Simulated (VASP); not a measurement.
Method: r2SCAN meta-GGA, VASP's PBE PAW potentials (set 64) (plane waves; VASP).

Gaps are without spin-orbit coupling.

| Quantity | Result |
|---|---|
| volume per atom | 19.10 Å³/atom |
| band gap (over mesh and band path) | 0.96 eV |
| smallest direct gap (over mesh and band path) | 0.96 eV |

Problem. Which relaxed crystal gives these values?
(A) PbI2, P-3m1 (164)
(B) AgI, P6_3mc (186)
(C) CuCl, F-43m (216)
(D) Li3N, P6/mmm (191)

Solution. C, CuCl, F-43m (216)
